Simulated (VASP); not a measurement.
Here is the system:

```
CELL_PARAMETERS angstrom
      6.43022   -17.97052     0.00000
      6.43022    17.97052     0.00000
      0.00000     0.00000     8.57690
ATOMIC_POSITIONS crystal
  Sn 0.04254 0.29080 0.12500
  Sn 0.29080 0.04254 0.37500
  Sn 0.04254 0.29080 0.62500
  Sn 0.29080 0.04254 0.87500
  Sn 0.04254 0.62413 0.12500
  Sn 0.29080 0.37587 0.37500
  Sn 0.04254 0.62413 0.62500
  Sn 0.29080 0.37587 0.87500
  Sn 0.04254 0.95746 0.12500
  Sn 0.29080 0.70920 0.37500
  Sn 0.04254 0.95746 0.62500
  Sn 0.29080 0.70920 0.87500
  Sn 0.37587 0.29080 0.12500
  Sn 0.62413 0.04254 0.37500
  Sn 0.37587 0.29080 0.62500
  Sn 0.62413 0.04254 0.87500
  Sn 0.37587 0.62413 0.12500
  Sn 0.62413 0.37587 0.37500
  Sn 0.37587 0.62413 0.62500
  Sn 0.62413 0.37587 0.87500
  Sn 0.37587 0.95746 0.12500
  Sn 0.62413 0.70920 0.37500
  Sn 0.37587 0.95746 0.62500
  Sn 0.62413 0.70920 0.87500
  Sn 0.70920 0.29080 0.12500
  Sn 0.95746 0.04254 0.37500
  Sn 0.70920 0.29080 0.62500
  Sn 0.95746 0.04254 0.87500
  Sn 0.70920 0.62413 0.12500
  Sn 0.95746 0.37587 0.37500
  Sn 0.70920 0.62413 0.62500
  Sn 0.95746 0.37587 0.87500
  Sn 0.70920 0.95746 0.12500
  Sn 0.95746 0.70920 0.37500
  Sn 0.70920 0.95746 0.62500
  Sn 0.95746 0.70920 0.87500
  Se 0.11830 0.21503 0.12500
  Se 0.21503 0.11830 0.37500
  Se 0.11830 0.21503 0.62500
  Se 0.21503 0.11830 0.87500
  Se 0.11830 0.54836 0.12500
  Se 0.21503 0.45164 0.37500
  Se 0.11830 0.54836 0.62500
  Se 0.21503 0.45164 0.87500
  Se 0.11830 0.88170 0.12500
  Se 0.21503 0.78497 0.37500
  Se 0.11830 0.88170 0.62500
  Se 0.21503 0.78497 0.87500
  Se 0.45164 0.21503 0.12500
  Se 0.54836 0.11830 0.37500
  Se 0.45164 0.21503 0.62500
  Se 0.54836 0.11830 0.87500
  Se 0.45164 0.54836 0.12500
  Se 0.54836 0.45164 0.37500
  Se 0.45164 0.54836 0.62500
  Se 0.54836 0.45164 0.87500
  Se 0.45164 0.88170 0.12500
  Se 0.54836 0.78497 0.37500
  Se 0.45164 0.88170 0.62500
  Se 0.54836 0.78497 0.87500
  Se 0.78497 0.21503 0.12500
  Se 0.88170 0.11830 0.37500
  Se 0.78497 0.21503 0.62500
  Se 0.88170 0.11830 0.87500
  Se 0.78497 0.54836 0.12500
  Se 0.88170 0.45164 0.37500
  Se 0.78497 0.54836 0.62500
  Se 0.88170 0.45164 0.87500
  Se 0.78497 0.88170 0.12500
  Se 0.88170 0.78497 0.37500
  Se 0.78497 0.88170 0.62500
  Se 0.88170 0.78497 0.87500
```

Computed with PBE GGA, VASP's PBE PAW potentials (set 64) (plane waves; VASP). Run with PREC = Normal, LREAL = Auto, 400 eV cut-off, 1×1×1 Γ-centred mesh, Gaussian smearing of 0.050 eV, potentials Sn Se.

The supercell is sampled at Γ alone, which is coarse: total energies, pressure and levels can be off, energies of defects by several tenths of an eV.

**Question.** Predict the energy per atom (σ→0).

**Answer.** 
```json
{
 "energy per atom (σ→0)": "-4.057 eV/atom"
}
```

The absolute energy has meaning only against runs of the same code, potentials and settings.

The cell is a supercell, built from a database entry that may be metastable or hypothetical.
